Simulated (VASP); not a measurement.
Computed with PBE GGA, VASP's PBE PAW potentials (set 64) (plane waves; VASP).

Input for VASP

### KPOINTS
```
Automatic
0
Gamma
 7 7 7
0 0 0
```

POSCAR:
```
SrSe
4.4123460
  0.0000000000   0.7071068316   0.7071068316
  0.7071068316   0.0000000000   0.7071068316
  0.7071068316   0.7071068316   0.0000000000
Sr Se
1 1
Direct
  0.0000000000   0.0000000000   0.0000000000
  0.5000000000   0.5000000000   0.5000000000
```

**INCAR**
```
SYSTEM = SrSe
PREC = Accurate; ENCUT = 400; LREAL = F
LASPH = T
EDIFF = 1E-6; NELM = 100; ALGO = Normal
LMAXMIX = 4
ISMEAR = 0; SIGMA = 0.05
GGA = PE
ISIF = 2
LWAVE = F; LCHARG = F
```

POTCAR, in this order: Sr_sv Se (PBE.64 set). Program: vasp_std.

### Question
Estimate the energy per atom (σ→0), pressure.

### Answer

| Property | Result |
|---|---|
| energy per atom (σ→0) | -4.631 eV/atom |
| pressure | 12.8 kbar |

### OSZICAR
```
...
DAV:   7    -0.926595521141E+01   -0.30201E-02   -0.33553E-01   676   0.355E+00    0.184E+00
DAV:   8    -0.926236456745E+01    0.35906E-02   -0.50139E-02   580   0.116E+00    0.400E-01
DAV:   9    -0.926260568177E+01   -0.24111E-03   -0.16442E-03   608   0.300E-01    0.143E-01
DAV:  10    -0.926295414957E+01   -0.34847E-03   -0.31855E-04   556   0.131E-01    0.200E-02
DAV:  11    -0.926297845091E+01   -0.24301E-04   -0.32989E-05   656   0.367E-02    0.260E-02
DAV:  12    -0.926298117583E+01   -0.27249E-05   -0.54844E-06   584   0.153E-02    0.733E-03
DAV:  13    -0.926298121471E+01   -0.38878E-07   -0.32458E-07   412   0.405E-03
   1 F= -.92629812E+01 E0= -.92629812E+01  d E =-.113187E-19
```

The compound is SrSe in the rock salt structure. The cell was not relaxed at this level.
